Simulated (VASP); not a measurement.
# Lithium: structure and properties in VASP, part 2 of 5

Aim: relax Lithium, then compute properties on the relaxed cell. The start is a cell from a database of measured crystal structures.

VASP 6.6.1; PBEsol; plane waves and PAW (Li_sv).

Still holding for the runs below: This run has no spin polarisation. Its electron count is odd, so without a moment it is a metal by construction. The k-mesh is coarse for a metal.

So far. Step 3 (Relaxing cell and atoms (PBEsol)): It ends with forces that vanish by symmetry and a pressure of 0.00 GPa. The volume lies -7.5 % from that of the database's start, which holds the thermal and zero-point expansion of its experiment.

### Step 4. Second relaxation

A relaxation keeps the plane waves of the cell it began with, so it is repeated from the new cell, on a basis made for it.

File INCAR:

```
SYSTEM = Li
PREC = Accurate
ENCUT = 650
EDIFF = 1E-06
NELM = 100
ISMEAR = 1
SIGMA = 0.2
LREAL = .FALSE.
ALGO = Normal
GGA = PS
NBANDS = 7
LORBIT = 11
LWAVE = .FALSE.
LCHARG = .FALSE.
KPAR = 2
IBRION = 2
NSW = 60
ISIF = 3
EDIFFG = -0.01
```

File POSCAR:

```
Li
1.0
   -1.7094101366      1.7094101366      1.7094101366
    1.7094101366     -1.7094101366      1.7094101366
    1.7094101366      1.7094101366     -1.7094101366
Li
1
Direct
    0.0000000000      0.0000000000      0.0000000000
```

File KPOINTS:

```
Automatic mesh
0
Gamma
9 9 9
0 0 0
```

Potentials, in the order of the species: Li_sv (PBE family, release 64).

On the command line:

```bash
> mpirun -np 2 vasp_std
```

Output:

```text
[... set-up lines as in an earlier step ...]
 entering main loop
       N       E                     dE             d eps       ncg     rms          rms(c)
DAV:   1     0.216999215607E+00    0.21700E+00   -0.78757E+02   490   0.324E+02
DAV:   2    -0.190921911201E+01   -0.21262E+01   -0.21085E+01   686   0.439E+01
DAV:   3    -0.196815972155E+01   -0.58941E-01   -0.58887E-01   567   0.564E+00
DAV:   4    -0.197201911689E+01   -0.38594E-02   -0.38594E-02   679   0.775E-01
DAV:   5    -0.197202847972E+01   -0.93628E-05   -0.93628E-05   616   0.451E-02    0.341E-01
DAV:   6    -0.197050212411E+01    0.15264E-02   -0.65605E-04   693   0.131E-01    0.189E-01
DAV:   7    -0.196973636500E+01    0.76576E-03   -0.14321E-03   672   0.199E-01    0.289E-02
DAV:   8    -0.196975204796E+01   -0.15683E-04   -0.14338E-04   532   0.684E-02    0.345E-03
DAV:   9    -0.196975095744E+01    0.10905E-05   -0.29263E-06   658   0.126E-02    0.629E-04
DAV:  10    -0.196975034654E+01    0.61091E-06   -0.70076E-08   315   0.181E-03
   1 F= -.19697503E+01 E0= -.19689784E+01  d E =-.196975E+01
 curvature:   0.00 expect dE= 0.000E+00 dE for cont linesearch  0.000E+00
 trial: gam= 0.00000 g(F)=  0.989E-64 g(S)=  0.460E-08 ort = 0.000E+00 (trialstep = 0.100E+01)
 search vector abs. value=  0.470E-08
 reached required accuracy - stopping structural energy minimisation
```

Run time: 2 s. Hardware: 2 MPI ranks of AMD EPYC 9R45, shared host; peak memory 0.22 GiB; 3 s of CPU time.

From OUTCAR (step 4):

```text
  LATTYP: Found a body centered cubic cell.
 ALAT       =     3.4188202732

The static configuration has the point symmetry O_h .

 Found     35 irreducible k-points:

   ENCUT  =  650.0 eV  47.77 Ry    6.91 a.u.   6.15  6.15  6.15*2*pi/ulx,y,z

   NELECT =       3.0000    total number of electrons

 E-fermi :   0.6598

 k-point     1 :       0.0000    0.0000    0.0000
  band No.  band energies     occupation
      1     -45.2151      2.00000
      2      -2.9123      2.00000
      3      15.4456      0.00000
      4      15.4456      0.00000
      5      15.4456      0.00000
      6      20.2032      0.00000
      7      20.2032      0.00000

 k-point     2 :       0.1111    0.0000    0.0000
  band No.  band energies     occupation
      1     -45.2125      2.00000
      2      -2.6766      2.00000
      3      13.8388      0.00000
      4      14.4380      0.00000
      5      15.0380      0.00000
      6      18.1751      0.00000
      7      18.2466      0.00000

  Total        0.0001783      0.0001783      0.0001783      0.0000000      0.0000000     -0.0000000
  in kB        0.0142938      0.0142938      0.0142938      0.0000000      0.0000000     -0.0000000
  external PRESSURE =       0.0142938 kB  Pullay stress =       0.0000000 kB

 POSITION                                       TOTAL-FORCE (eV/Angst)
 -----------------------------------------------------------------------------------
      0.00000      0.00000      0.00000        -0.000000     -0.000000      0.000000
 -----------------------------------------------------------------------------------
    total drift:                                0.000000     -0.000000      0.000000

  FREE ENERGIE OF THE ION-ELECTRON SYSTEM (eV)
  ---------------------------------------------------
  free  energy   TOTEN  =        -1.9697503465 eV

  energy  without entropy=       -1.9674344397  energy(sigma->0) =       -1.96897838

[... 7 parts as in an earlier step ...]

[... 6 further parts left out ...]
```

CONTCAR:

```
Li
   1.00000000000000
    -1.7094101366000001    1.7094101366000001    1.7094101366000001
     1.7094101366000001   -1.7094101366000001    1.7094101366000001
     1.7094101366000001    1.7094101366000001   -1.7094101366000001
  Li
     1
Direct
     0.0000000000000000    0.0000000000000000    0.0000000000000000
```

Little changed from the start: no atom moved by 0.005 Å and no cell edge by 0.1 %.

This step gave:

| Item | Value |
| --- | --- |
| free energy (TOTEN) | -1.970 eV |
| energy at zero smearing | -1.969 eV |
| Fermi energy | 0.6598 eV |
| pressure | 0.001429 GPa |
| SCF cycles over all ionic steps | 10 |

It ends with forces that vanish by symmetry and a pressure of 0.00 GPa. The volume moved by under 0.01 %: the run met its threshold at the first step.

### Step 5. Single point with fields (PBEsol)

A single point on the relaxed cell gives a clean self-consistent state, with density, ELF and potential written out.

Changes to INCAR since step 4:

```diff
@@ -13,7 +13,5 @@
 LWAVE = .FALSE.
-LCHARG = .FALSE.
-KPAR = 2
-IBRION = 2
-NSW = 60
-ISIF = 3
-EDIFFG = -0.01
+LCHARG = .TRUE.
+ISIF = 2
+LELF = .TRUE.
+LVHAR = .TRUE.
```

POSCAR is that of step 4.

KPOINTS is that of step 4.

On the command line:

```bash
> mpirun -np 2 vasp_std
```

Output:

```text
[banner, memory and clock lines left out]
running    2 mpi-ranks, on    1 nodes
 distrk:  each k-point on    2 cores,    1 groups
 distr:  one band on    1 cores,    2 groups

 POSCAR found type information on POSCAR Li
 POSCAR found :  1 types and       1 ions
 [... a notice as in an earlier step ...]

 LDA part: xc-table for (Slater+PW92), standard interpolation
|                                                                             |
|           W    W    AA    RRRRR   N    N  II  N    N   GGGG   !!!           |
|           W    W   A  A   R    R  NN   N  II  NN   N  G    G  !!!           |
|           W    W  A    A  R    R  N N  N  II  N N  N  G       !!!           |
|           W WW W  AAAAAA  RRRRR   N  N N  II  N  N N  G  GGG   !            |
|           WW  WW  A    A  R   R   N   NN  II  N   NN  G    G                |
|           W    W  A    A  R    R  N    N  II  N    N   GGGG   !!!           |
|                                                                             |
|     The number of bands has been changed from the values supplied in        |
|     The orbitals not found in the WAVECAR file will be initialized with     |
|     random numbers, which is usually adequate. For correlated               |
|     calculations, however, you should redo the groundstate calculation.     |
|     I found NBANDS = 7. Now, NBANDS = 8.                                    |
|                                                                             |

 POSCAR, INCAR and KPOINTS ok, starting setup
 FFT: planning ... GRIDC
 FFT: planning ... GRID_SOFT
 FFT: planning ... GRID
 WAVECAR not read
 entering main loop
       N       E                     dE             d eps       ncg     rms          rms(c)
DAV:   1     0.581271707079E-01    0.58127E-01   -0.86925E+02   560   0.318E+02
DAV:   2    -0.192566274764E+01   -0.19838E+01   -0.18827E+01   784   0.350E+01
DAV:   3    -0.197134263774E+01   -0.45680E-01   -0.45686E-01   672   0.380E+00
DAV:   4    -0.197202392852E+01   -0.68129E-03   -0.68129E-03   792   0.415E-01
DAV:   5    -0.197202852386E+01   -0.45953E-05   -0.45953E-05   696   0.229E-02    0.340E-01
DAV:   6    -0.197050154091E+01    0.15270E-02   -0.64041E-04   760   0.115E-01    0.189E-01
DAV:   7    -0.196973752369E+01    0.76402E-03   -0.14908E-03   760   0.177E-01    0.301E-02
DAV:   8    -0.196975237868E+01   -0.14855E-04   -0.13097E-04   608   0.612E-02    0.124E-03
DAV:   9    -0.196975103111E+01    0.13476E-05   -0.24697E-06   832   0.111E-02    0.601E-04
DAV:  10    -0.196975033298E+01    0.69813E-06   -0.10371E-07   360   0.168E-03
   1 F= -.19697503E+01 E0= -.19689784E+01  d E =-.231591E-02
```

Elapsed: 2.4 s, on 2 MPI ranks; peak memory 0.19 GiB; 3.8 s of CPU time.

OUTCAR, selected parts (step 5):

```text
   k-points           NKPTS =     35   k-points in BZ     NKDIM =     35   number of bands    NBANDS=      8

   NELECT =       3.0000    total number of electrons

 E-fermi :   0.6598

 k-point     1 :       0.0000    0.0000    0.0000
  band No.  band energies     occupation
      1     -45.2152      2.00000
      2      -2.9123      2.00000
      3      15.4456      0.00000
      4      15.4456      0.00000
      5      15.4456      0.00000
      6      20.2032      0.00000
      7      20.2032      0.00000
    ...

  Total        0.0000614      0.0000614      0.0000614      0.0000000      0.0000000     -0.0000000
  in kB        0.0049250      0.0049250      0.0049250      0.0000000      0.0000000     -0.0000000
  external PRESSURE =       0.0049250 kB  Pullay stress =       0.0000000 kB

  FREE ENERGIE OF THE ION-ELECTRON SYSTEM (eV)
  ---------------------------------------------------
  free  energy   TOTEN  =        -1.9697503330 eV

  energy  without entropy=       -1.9674344260  energy(sigma->0) =       -1.96897836

[... 9 parts as in an earlier step ...]

[... 8 further parts left out ...]
```

This step gave:

| Quantity | Value |
| --- | --- |
| SCF cycles | 10 |
| bands | 8 |
| pressure | 4.92e-4 GPa |

Valence electrons inside each PAW sphere by angular momentum. Sphere charges, by row:

```
atom  s (e)  p (e)  d (e)  tot (e)
 Li1  2.034  0.046      0    2.079
```

Electrostatic potential energy in the ac plane of the conventional cell at fractional y = 0.000, with atoms of Li within 0.2 Å of it. With pseudopotentials it is smooth inside the atoms' cores, unlike the true potential.

Ten even steps from '0' (-38 eV) to '9' (3 eV), each cell a mean:
```
01689999998840
35789999999864
78899999999888
88999999999998
99999999999999
99999999999999
99999999999999
99999999999999
99999999999999
99999999999999
88899999999988
56889999999876
02689999998851
00589999998730
```
Columns run along a (3.4 Å; values clipped at the 3rd and 97th percentile), rows up along c (3.4 Å), edges of the conventional cell, whose origin can differ from the input's. Atoms in or near the plane, at fractional coordinates: Li at (0.00, 0.00).

ELF in the ac plane of the conventional cell at fractional y = 0.000, with atoms of Li within 0.2 Å of it. It is the smooth field of the valence electrons, not physical close to the nuclei.

Ten even steps from '_' (0.02) to '@' (0.95), each cell a mean:
```
@@##..__..==****++--____--%%
++--____::++******==..____--
______..--++******++::______
____..--++**********==::..__
----==++**************++==--
++************************++
****************************
****************************
====++****************++++==
....::==++**********++--::..
______::==********++--..____
::..____::++******==..____..
@@**..__..==******--____--##
@@@@::__..==****++--____++@@
```
Columns run along a (3.4 Å), rows up along c (3.4 Å), edges of the conventional cell, whose origin can differ from the input's. Atoms in or near the plane, at fractional coordinates: Li at (0.00, 0.00).

Valence density in the ac plane of the conventional cell at fractional y = 0.000, with atoms of Li within 0.2 Å of it. It is the smooth field of the valence electrons, not physical close to the nuclei.

Values in units of 1e0 e/Å³, 14 rows by 14 columns, each cell a mean:
```
6.6 3.4 0.5 0.1 0.1 0.1 0.1 0.1 0.1 0.1 0.1 0.1 1.3 4.6
1.9 1.0 0.2 0.1 0.1 0.1 0.1 0.1 0.1 0.1 0.1 0.1 0.4 1.3
0.2 0.1 0.1 0.1 0.1 0.1 0.1 0.1 0.1 0.1 0.1 0.1 0.1 0.1
0.1 0.1 0.1 0.1 0.1 0.1 0.1 0.1 0.1 0.1 0.1 0.1 0.1 0.1
0.1 0.1 0.1 0.1 0.1 0.1 0.1 0.1 0.1 0.1 0.1 0.1 0.1 0.1
0.1 0.1 0.1 0.1 0.1 0.1 0.1 0.1 0.1 0.1 0.1 0.1 0.1 0.1
0.1 0.1 0.1 0.1 0.1 0.1 0.1 0.1 0.1 0.1 0.1 0.1 0.1 0.1
0.1 0.1 0.1 0.1 0.1 0.1 0.1 0.1 0.1 0.1 0.1 0.1 0.1 0.1
0.1 0.1 0.1 0.1 0.1 0.1 0.1 0.1 0.1 0.1 0.1 0.1 0.1 0.1
0.1 0.1 0.1 0.1 0.1 0.1 0.1 0.1 0.1 0.1 0.1 0.1 0.1 0.1
0.1 0.1 0.1 0.1 0.1 0.1 0.1 0.1 0.1 0.1 0.1 0.1 0.1 0.1
0.8 0.4 0.1 0.1 0.1 0.1 0.1 0.1 0.1 0.1 0.1 0.1 0.2 0.5
4.9 2.5 0.4 0.1 0.1 0.1 0.1 0.1 0.1 0.1 0.1 0.1 1.0 3.4
9.3 4.9 0.8 0.1 0.1 0.1 0.1 0.1 0.1 0.1 0.1 0.2 1.9 6.6
```
Columns run along a (3.4 Å), rows up along c (3.4 Å), edges of the conventional cell, whose origin can differ from the input's. Atoms in or near the plane, at fractional coordinates: Li at (0.00, 0.00).

In this run the pressure is 0.00 GPa, small enough to go on.

### Step 6. Bands along the symmetry lines (PBEsol)

The mesh alone shows little of the dispersion and can miss band extrema, so KPOINTS_OPT adds a path through the symmetry points after the self-consistent cycle.

File INCAR:

```
SYSTEM = Li
PREC = Accurate
ENCUT = 650
EDIFF = 1E-06
NELM = 100
ISMEAR = 1
SIGMA = 0.2
LREAL = .FALSE.
ALGO = Normal
GGA = PS
NBANDS = 12
LORBIT = 11
LWAVE = .FALSE.
LCHARG = .FALSE.
KPAR = 2
```

POSCAR is that of step 5.

KPOINTS is that of step 5.

File KPOINTS_OPT:

```
Line mode
16
Line-mode
Reciprocal
  0.00000000   0.00000000   0.00000000 GAMMA
  0.50000000  -0.50000000   0.50000000 H

  0.50000000  -0.50000000   0.50000000 H
  0.00000000   0.00000000   0.50000000 N

  0.00000000   0.00000000   0.50000000 N
  0.00000000   0.00000000   0.00000000 GAMMA

  0.00000000   0.00000000   0.00000000 GAMMA
  0.25000000   0.25000000   0.25000000 P

  0.25000000   0.25000000   0.25000000 P
  0.50000000  -0.50000000   0.50000000 H

  0.25000000   0.25000000   0.25000000 P
  0.00000000   0.00000000   0.50000000 N
```

On the command line:

```bash
> mpirun -np 2 vasp_std
```

Output:

```text
[... set-up lines as in an earlier step ...]
 entering main loop
       N       E                     dE             d eps       ncg     rms          rms(c)
DAV:   1     0.356484183028E+01    0.35648E+01   -0.73885E+02   840   0.194E+02
DAV:   2    -0.182317897875E+01   -0.53880E+01   -0.50203E+01  1092   0.504E+01
DAV:   3    -0.196937496862E+01   -0.14620E+00   -0.14597E+00  1076   0.618E+00
DAV:   4    -0.197197641186E+01   -0.26014E-02   -0.26013E-02   964   0.736E-01
DAV:   5    -0.197202753248E+01   -0.51121E-04   -0.51121E-04  1040   0.791E-02    0.341E-01
DAV:   6    -0.197050195831E+01    0.15256E-02   -0.56850E-04  1100   0.769E-02    0.188E-01
DAV:   7    -0.196973708202E+01    0.76488E-03   -0.11558E-03   960   0.117E-01    0.288E-02
DAV:   8    -0.196975189538E+01   -0.14813E-04   -0.13302E-04  1020   0.571E-02    0.399E-03
DAV:   9    -0.196975096486E+01    0.93052E-06   -0.22153E-06  1020   0.758E-03
   1 F= -.19697510E+01 E0= -.19689790E+01  d E =-.231587E-02
 Start KPOINTS_OPT (optional k-point list driver)
k-point batch [1-35\96]
       N       E                     dE             ncg
DAV:   1    -0.299424257424E+04   -0.69654E+04      840
DAV:   2    -0.313235735608E+04   -0.13811E+03     1104
DAV:   3    -0.313517831265E+04   -0.28210E+01     1052
DAV:   4    -0.313521748108E+04   -0.39168E-01      956
DAV:   5    -0.313521803330E+04   -0.55222E-03     1124
DAV:   6    -0.313521804091E+04   -0.76109E-05      968
DAV:   7    -0.313521804102E+04   -0.10937E-06      960
[...]
k-point batch [71-96\96]
       N       E                     dE             ncg
DAV:   1    -0.112940684591E+04   -0.56395E+04      624
DAV:   2    -0.121857974792E+04   -0.89173E+02      840
DAV:   3    -0.122003351194E+04   -0.14538E+01      836
DAV:   4    -0.122004055169E+04   -0.70398E-02      764
DAV:   5    -0.122004062214E+04   -0.70454E-04      788
DAV:   6    -0.122004062304E+04   -0.90098E-06      768
```

The job ended after 5.8 s (2 MPI ranks; peak memory 0.25 GiB; 11 s of CPU time).

OUTCAR, selected parts (step 6):

```text
   k-points           NKPTS =     35   k-points in BZ     NKDIM =     35   number of bands    NBANDS=     12

   NELECT =       3.0000    total number of electrons

 E-fermi :   0.6598

 k-point     1 :       0.0000    0.0000    0.0000
  band No.  band energies     occupation
      1     -45.2146      2.00000
      2      -2.9123      2.00000
      3      15.4458      0.00000
      4      15.4458      0.00000
      5      15.4458      0.00000
      6      20.2031      0.00000
      7      20.2031      0.00000
    ...

  Total        0.0014392      0.0014392      0.0014392      0.0000000      0.0000000     -0.0000000
  in kB        0.1154072      0.1154072      0.1154072      0.0000000      0.0000000     -0.0000000
  external PRESSURE =       0.1154072 kB  Pullay stress =       0.0000000 kB

 POSITION                                       TOTAL-FORCE (eV/Angst)
 -----------------------------------------------------------------------------------
      0.00000      0.00000      0.00000         0.000000      0.000000     -0.000000
 -----------------------------------------------------------------------------------
    total drift:                                0.000000     -0.000000      0.000000

  FREE ENERGIE OF THE ION-ELECTRON SYSTEM (eV)
  ---------------------------------------------------
  free  energy   TOTEN  =        -1.9697509649 eV

  energy  without entropy=       -1.9674350908  energy(sigma->0) =       -1.96897901

[... 8 parts as in an earlier step ...]

[... 8 further parts left out ...]
```

This step gave:

| Property | Result |
| --- | --- |
| SCF cycles | 9 |
| bands | 12 |
| pressure | 0.01154 GPa |

Electronic bands along the path, in eV, zero at the Fermi level; # counts the bands kept:

```
          point     #1     #2     #3
              Γ  -3.57  14.79  14.79
0.47 of the way  -1.46   9.04   9.04
              H   5.58   5.58   5.58
0.47 of the way   2.03   4.00   6.92
              N   0.25   3.32  10.49
0.47 of the way  -2.22   8.28  11.76
              Γ  -3.57  14.79  14.79
0.53 of the way  -1.54   8.36   8.36
              P   3.42   3.42   3.42
0.53 of the way   2.72   2.72   6.17
              H   5.58   5.58   5.58
      jump to P   3.42   3.42   3.42
0.53 of the way   0.94   3.36   7.65
              N   0.25   3.32  10.49
```

The electronic bands as a text plot (rows in eV, shown from -3.6 to 3.4 only):

```
    3.3 |                   **                  *      *   ******
    3.0 |                                        *    *    *
    2.7 |         *                            *
    2.4 |               *                         ****
    2.1 |
    1.8 |        *                                          *
    1.5 |                *                                   *
    1.2 |
    0.9 |                 *                   *
    0.6 |                  *                                  *
    0.4 |                   **               *                 **
    0.1 |       *
   -0.2 |                     *
   -0.5 |                      *
   -0.8 |      *
   -1.1 |                                   *
   -1.4 |     *                 *
   -1.7 |                                  *
   -2.0 |    *
   -2.3 |                        *
   -2.6 |                                 *
   -2.8 |   *                     *      *
   -3.1 |  *                       *
   -3.4 |**                         *****
         Γ           H       N        Γ         P        H|P    N
```

There is no gap at this level.

Of the bands kept, 1 crosses the Fermi level on this path.

(Part 2 of 5 ends here.)

[Lines on the potential files, build, host, timing and source positions are cut from VASP's logs without a mark.]

[Logs are printed without paths, hosts, clocks, repeated set-up lines and the standing remarks that a program may print on its own settings, such as how far it seeks lower states.]

[Hosts, paths, dates, database ids (printed as entryN), source tags and the programs' standing remarks are cut or masked in the printed files.]

[A measured line is paired with the nearest computed mode of its activity, which favours agreement.]

[In band tables of VASP the shares of atoms and orbitals are scaled to a sum of 1 inside the atoms' spheres.]
